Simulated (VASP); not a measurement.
**HfGeTe: single point with PBE**

The system is HfGeTe, a slab with vacuum.

```xyz
6
Lattice="-3.8878 0.0000 0.0000 0.0042 9.3826 0.0000 0.0000 0.0000 -13.9889" Properties=species:S:1:pos:R:3 pbc="T T T"
Hf   -1.6982    7.5239  -13.6755
Hf   -3.7626    2.3351  -13.6449
Te   -1.9877    4.4548  -12.1224
Te   -0.2748    7.0110  -11.4627
Ge   -0.1337    1.2714  -10.9956
Ge   -2.0382    0.8752  -12.6177
```

The cell was built by a generator and needn't be a form met in nature.

| Property | Result |
| --- | --- |
| Program | VASP 6.6.1 |
| Task | single point |
| Functional | PBE |
| Potentials or basis | VASP PAW PBE potentials, release 64 (Hf_pv, Te, Ge_d) |
| Cutoff | 520 eV |
| k mesh | 4 × 2 × 1 |
| Occupations | methfessel-paxton, width 0.15 eV |
| Spin | no spin polarisation |

The largest force is 2.523 eV/Å and the band gap on the k mesh is none (metal or under the smearing width).

Forces on the atoms (eV/Å):
```
Hf  -0.475  0.322  1.370
Hf  -1.249  1.613  1.484
Te  -0.071 -1.059 -1.675
Te   0.502  0.584 -0.144
Ge   0.132  0.003 -0.340
Ge   1.161 -1.464 -0.695
```

Levels at points of the mesh, in eV from the Fermi level:
| k point | band 26 | band 27 | band 28 | band 29 | band 30 | band 31 | band 32 | band 33 | band 34 | band 35 |
| --- | --- | --- | --- | --- | --- | --- | --- | --- | --- | --- |
| (0.00, 0.00, 0.00) | -1.59 | -1.36 | -0.73 | -0.34 | -0.05 | 0.21 | 0.46 | 0.62 | 0.95 | 0.96 |
| (0.50, 0.00, 0.00) | -1.92 | -1.44 | -1.23 | -0.95 | -0.31 | 0.36 | 0.41 | 0.59 | 1.11 | 1.34 |
| (0.00, 0.50, 0.00) | -1.64 | -1.37 | -0.66 | -0.52 | -0.28 | -0.02 | 0.57 | 0.76 | 0.89 | 1.06 |
| (0.50, 0.50, 0.00) | -2.25 | -1.81 | -1.71 | -0.76 | -0.04 | 0.29 | 0.48 | 0.56 | 1.25 | 1.38 |

It took 10 min on 1 thread of AMD EPYC 7R13 Processor (Zen 3), with other jobs on the host, peak memory 0.56 GiB.

Caveat: the k mesh is coarse (spacing up to 0.40 Å⁻¹), so the values aren't converged. The run has no spin-orbit coupling, so splittings on Hf, Te are missing.
